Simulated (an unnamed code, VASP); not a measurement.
## Mg3W: VASP beside the unnamed code

Wanted: the spread between two codes on one cell, functional and k mesh. The cell is taken from a series of runs on this material, whose earlier steps may have relaxed, scaled, displaced or heated it; both programs get it as it stands.

Main program and level: unnamed code; plane waves, with VASP 6.6.1 beside it; PBE.

## (1) The starting structure

Symmetry: Pm-3m, No. 221, cubic system. The conventional cell has a = 4.291 Å, b = 4.291 Å, c = 4.291 Å, α = 90.00°, β = 90.00°, γ = 90.00°. Nearest to W lie 12 Mg at 3.03 Å. Nearest to Mg lie 8 Mg at 3.03 Å and 4 W at 3.03 Å. Farther neighbours are not listed.

As a file:

```xyz
4
Lattice="4.2910 0.0000 0.0000 0.0000 4.2910 0.0000 0.0000 0.0000 4.2910" Properties=species:S:1:pos:R:3 pbc="T T T"
W     0.0000    0.0000    0.0000
Mg    2.1455    2.1455    0.0000
Mg    2.1455    0.0000    2.1455
Mg    0.0000    2.1455    2.1455
```

## (2) VASP: relaxation of cell and atoms, PBE

The relaxed volume is the usual yardstick between codes: in a stiff, nearly cubic crystal its relative difference is about their pressure difference at one cell divided by the bulk modulus.

Lines of VASP's logs that name or quote its potential files are left out.

Contents of INCAR:

```
PREC     = Accurate       # precision mode
ENCUT    = 600            # plane-wave cutoff, eV
EDIFF    = 1E-7           # SCF threshold, eV
ISMEAR   = -1             # smearing method
SIGMA    = 0.05           # smearing width, eV
LREAL    = F              # projectors in reciprocal space
LASPH    = T              # aspherical terms in the spheres
NELM     = 60             # most SCF steps
ALGO     = Normal         # electronic algorithm
ISIF     = 3              # what is computed and relaxed
LWAVE    = F              # write WAVECAR
LCHARG   = F              # write CHGCAR
GGA      = PE             # functional
IBRION   = 2              # ionic algorithm
NSW      = 90             # ionic steps
EDIFFG   = -0.015         # ionic threshold
```

Contents of POSCAR:

```
Mg3W
1.0
    4.2910000000      0.0000000000      0.0000000000
    0.0000000000      4.2910000000      0.0000000000
    0.0000000000      0.0000000000      4.2910000000
W Mg
1 3
Direct
    0.0000000000      0.0000000000      0.0000000000
    0.5000000000      0.5000000000      0.0000000000
    0.5000000000      0.0000000000      0.5000000000
    0.0000000000      0.5000000000      0.5000000000
```

Contents of KPOINTS:

```
regular mesh
0
Gamma
  6 6 6
```

PAW data sets: W_sv and Mg (PBE family, release 64).

Launch:

```bash
mpirun -np 1 vasp_std > vasp.out
```

Numbers of over 12 decimals in the logs are rounded to 6 here.

The log of the run:

```text
[banner, memory and clock lines left out]
POSCAR found type information on POSCAR W Mg
 POSCAR found :  2 types and       4 ions
 LDA part: xc-table for (Slater+PW92), standard interpolation
 POSCAR, INCAR and KPOINTS ok, starting setup
 FFT: planning ... GRIDC
 FFT: planning ... GRID_SOFT
 FFT: planning ... GRID
 WAVECAR not read
 entering main loop
N       E                     dE             d eps       ncg     rms          rms(c)
DAV:   1     0.988498615510E+02    0.98850E+02   -0.10146E+04   584   0.142E+03
DAV:   2    -0.118042164220E+02   -0.11065E+03   -0.10854E+03   650   0.311E+02
DAV:   3    -0.160053664017E+02   -0.42011E+01   -0.40560E+01   774   0.469E+01
DAV:   4    -0.160849452111E+02   -0.79579E-01   -0.79430E-01   566   0.699E+00
DAV:   5    -0.160862220459E+02   -0.12768E-02   -0.12767E-02   710   0.940E-01    0.977E+00
DAV:   6    -0.155918978310E+02    0.49432E+00   -0.64033E+00   578   0.150E+01    0.257E+00
DAV:   7    -0.153826128293E+02    0.20929E+00   -0.13506E+00   600   0.579E+00    0.223E+00
DAV:   8    -0.153358920955E+02    0.46721E-01   -0.17021E-01   608   0.318E+00    0.477E-01
DAV:   9    -0.153350282575E+02    0.86384E-03   -0.45444E-03   626   0.601E-01    0.949E-02
DAV:  10    -0.153349836197E+02    0.44638E-04   -0.17545E-04   622   0.109E-01    0.187E-02
DAV:  11    -0.153349786829E+02    0.49368E-05   -0.63231E-05   642   0.591E-02    0.136E-02
DAV:  12    -0.153349758500E+02    0.28329E-05   -0.19180E-05   598   0.232E-02    0.243E-03
DAV:  13    -0.153349757976E+02    0.52363E-07   -0.95227E-07   644   0.614E-03
   1 F= -.15334976E+02 E0= -.15327550E+02  d E =-.153350E+02
       N       E                     dE             d eps       ncg     rms          rms(c)
DAV:   1    -0.173031181726E+02   -0.19681E+01   -0.32131E+01   578   0.633E+01    0.113E+01
DAV:   2    -0.157868427808E+02    0.15163E+01   -0.16094E+01   604   0.271E+01    0.417E+00
DAV:   3    -0.154476651175E+02    0.33918E+00   -0.17858E+00   566   0.703E+00    0.141E+00
DAV:   4    -0.154090980683E+02    0.38567E-01   -0.14667E-01   590   0.411E+00    0.123E+00
DAV:   5    -0.154085694948E+02    0.52857E-03   -0.17048E-02   604   0.928E-01    0.268E-01
DAV:   6    -0.154082542167E+02    0.31528E-03   -0.26009E-03   592   0.446E-01    0.414E-02
DAV:   7    -0.154082558456E+02   -0.16289E-05   -0.71743E-05   590   0.775E-02    0.751E-03
DAV:   8    -0.154082548426E+02    0.10029E-05   -0.11049E-05   584   0.204E-02    0.448E-03
DAV:   9    -0.154082545813E+02    0.26134E-06   -0.19831E-06   626   0.717E-03    0.442E-04
DAV:  10    -0.154082546094E+02   -0.28096E-07   -0.37925E-08   300   0.127E-03
   2 F= -.15408255E+02 E0= -.15401316E+02  d E =-.732788E-01
       N       E                     dE             d eps       ncg     rms          rms(c)
DAV:   1    -0.154962199969E+02   -0.87965E-01   -0.12865E+00   596   0.130E+01    0.231E+00
DAV:   2    -0.154486032829E+02    0.47617E-01   -0.10174E+00   578   0.643E+00    0.115E+00
DAV:   3    -0.154147740082E+02    0.33829E-01   -0.14723E-01   594   0.204E+00    0.272E-01
DAV:   4    -0.154134685407E+02    0.13055E-02   -0.10929E-02   658   0.675E-01    0.157E-01
DAV:   5    -0.154140173234E+02   -0.54878E-03   -0.72482E-03   608   0.438E-01    0.167E-01
DAV:   6    -0.154133061316E+02    0.71119E-03   -0.33014E-03   612   0.268E-01    0.938E-03
DAV:   7    -0.154133103392E+02   -0.42076E-05   -0.47366E-05   590   0.437E-02    0.166E-03
DAV:   8    -0.154133103347E+02    0.45145E-08   -0.29211E-07   528   0.416E-03
   3 F= -.15413310E+02 E0= -.15406290E+02  d E =-.783345E-01
[... lines that VASP prints between these steps are left out, but for these:]
 reached required accuracy - stopping structural energy minimisation
```

OUTCAR, selected parts (step 2):

```text
 ion  position               nearest neighbor table
   1  0.000  0.000  0.000-   2 3.03   3 3.03   4 3.03   3 3.03   4 3.03   2 3.03   4 3.03   4 3.03
                             2 3.03   3 3.03   3 3.03   2 3.03
   2  0.500  0.500  0.000-   1 3.03   3 3.03   4 3.03   3 3.03   4 3.03   1 3.03   3 3.03   3 3.03
                             1 3.03   4 3.03   4 3.03   1 3.03
   3  0.500  0.000  0.500-   1 3.03   2 3.03   4 3.03   1 3.03   2 3.03   2 3.03   4 3.03   2 3.03
                             1 3.03   4 3.03   1 3.03   4 3.03
   4  0.000  0.500  0.500-   1 3.03   2 3.03   3 3.03   1 3.03   2 3.03   1 3.03   3 3.03   1 3.03
                             2 3.03   3 3.03   2 3.03   3 3.03

----------------------------------------------------------------------------------------

  volume of cell :      79.0088

  direct lattice vectors                    reciprocal lattice vectors
     4.291000000  0.000000000  0.000000000     0.233045910  0.000000000  0.000000000
     0.000000000  4.291000000  0.000000000     0.000000000  0.233045910  0.000000000
     0.000000000  0.000000000  4.291000000     0.000000000  0.000000000  0.233045910

 Following reciprocal coordinates:
            Coordinates               Weight
  0.000000  0.000000  0.000000      1.000000
  0.166667  0.000000  0.000000      6.000000
  0.333333  0.000000  0.000000      6.000000
  0.500000  0.000000  0.000000      3.000000
  0.166667  0.166667  0.000000     12.000000
  0.333333  0.166667  0.000000     24.000000
  0.500000  0.166667  0.000000     12.000000
  0.333333  0.333333  0.000000     12.000000
  0.500000  0.333333  0.000000     12.000000
  0.500000  0.500000  0.000000      3.000000
  0.166667  0.166667  0.166667      8.000000
  0.333333  0.166667  0.166667     24.000000
  0.500000  0.166667  0.166667     12.000000
  0.333333  0.333333  0.166667     24.000000
  0.500000  0.333333  0.166667     24.000000
[...]
5      -0.6172      2.00000
      6      -0.2212      2.00000
      7       3.0561      2.00000
      8       3.1941      2.00000
      9       3.6305      2.00000
     10       4.5306      1.53558
     11       5.3745      0.00000
     12       6.6001      0.00000
     13       6.9861      0.00000
     14       8.2463      0.00000

 k-point     8 :       0.3333    0.3333    0.0000
  band No.  band energies     occupation
      1     -69.0398      2.00000
      2     -33.2199      2.00000
      3     -33.2197      2.00000
      4     -33.2136      2.00000
      5      -0.9009      2.00000
      6       1.2320      2.00000
      7       2.0702      2.00000
      8       3.1699      2.00000
      9       3.9012      2.00000
     10       4.0988      1.99989
     11       5.0600      0.00017
     12       5.6017      0.00000
     13       7.0072      0.00000
     14       8.4497      0.00000

 k-point     9 :       0.5000    0.3333    0.0000
  band No.  band energies     occupation
      1     -69.0398      2.00000
      2     -33.2218      2.00000
      3     -33.2196      2.00000
      4     -33.2135      2.00000
      5       0.1647      2.00000
      6       0.2059      2.00000
      7       2.4227      2.00000
      8       2.6907      2.00000
      9       3.8225      2.00000
     10       4.1018      1.99989
     11       5.2247      0.00001
     12       5.6629      0.00000
     13       6.3138      0.00000
     14       8.8381      0.00000

 k-point    10 :       0.5000    0.5000    0.0000
  band No.  band energies     occupation
      1     -69.0398      2.00000
      2     -33.2216      2.00000
      3     -33.2216      2.00000
      4     -33.2134      2.00000
      5       0.5590      2.00000
      6       0.9864      2.00000
      7       1.9129      2.00000
      8       1.9129      2.00000
      9       3.9316      2.00000
     10       3.9316      2.00000
     11       5.0855      0.00010
     12       5.6106      0.00000
     13       6.0643      0.00000
     14       8.5050      0.00000

------------------------ aborting loop because EDIFF is reached ----------------------------------------

  FORCE on cell =-STRESS in cart. coord.  units (eV):
  Direction    XX          YY          ZZ          XY          YZ          ZX
  --------------------------------------------------------------------------------------
  augment    65.71442    65.71442    65.71442    -0.00000     0.00000     0.00000
  -------------------------------------------------------------------------------------
  Total        0.0093165      0.0093165      0.0093165     -0.0000000      0.0000000     -0.0000000
  in kB        0.2020553      0.2020553      0.2020553     -0.0000000      0.0000000     -0.0000000
  external PRESSURE =       0.2020553 kB  Pullay stress =       0.0000000 kB

 VOLUME and BASIS-vectors are now :
 -----------------------------------------------------------------------------
  energy-cutoff  :      600.00
  volume of cell :       73.87
      direct lattice vectors                 reciprocal lattice vectors
     4.195959097  0.000000000  0.000000000     0.238324535  0.000000000  0.000000000
    -0.000000000  4.195959097  0.000000000    -0.000000000  0.238324535  0.000000000
    -0.000000000 -0.000000000  4.195959097    -0.000000000 -0.000000000  0.238324535

 POSITION                                       TOTAL-FORCE (eV/Angst)
 -----------------------------------------------------------------------------------
      0.00000      0.00000      0.00000        -0.000000     -0.000000      0.000000
      2.09798      2.09798      0.00000        -0.000000     -0.000000      0.000000
      2.09798     -0.00000      2.09798        -0.000000      0.000000      0.000000
     -0.00000      2.09798      2.09798         0.000000      0.000000      0.000000
 -----------------------------------------------------------------------------------
    total drift:                                0.000000     -0.000000     -0.000000

  FREE ENERGIE OF THE ION-ELECTRON SYSTEM (eV)
  ---------------------------------------------------
  free  energy   TOTEN  =       -15.4133103347 eV

  energy  without entropy=      -15.3992705257  energy(sigma->0) =      -15.40629043

 reached required accuracy - stopping structural energy minimisation

[... 10 further parts left out ...]
```

CONTCAR:

```
Mg3W
   1.00000000000000
     4.1959590973296450    0.0000000000000000    0.0000000000000000
    -0.0000000000000000    4.1959590973296450    0.0000000000000000
    -0.0000000000000000   -0.0000000000000000    4.1959590973296450
  W               Mg
     1     3
Direct
     0.0000000000000000    0.0000000000000000    0.0000000000000000
     0.5000000000000000    0.5000000000000000    0.0000000000000000
     0.5000000000000000    0.0000000000000000    0.5000000000000000
     0.0000000000000000    0.5000000000000000    0.5000000000000000
```

(Part 1 of 2 ends here.)

[Lines on the potential files, build, host, timing and source positions are cut from VASP's logs without a mark.]

[Logs are printed without paths, hosts, clocks, repeated set-up lines and the standing remarks that a program may print on its own settings, such as how far it seeks lower states.]

[Hosts, paths, dates, database ids (printed as entryN), source tags and the programs' standing remarks are cut or masked in the printed files.]

[VASP runs that did not converge can be left out without a line of their own.]
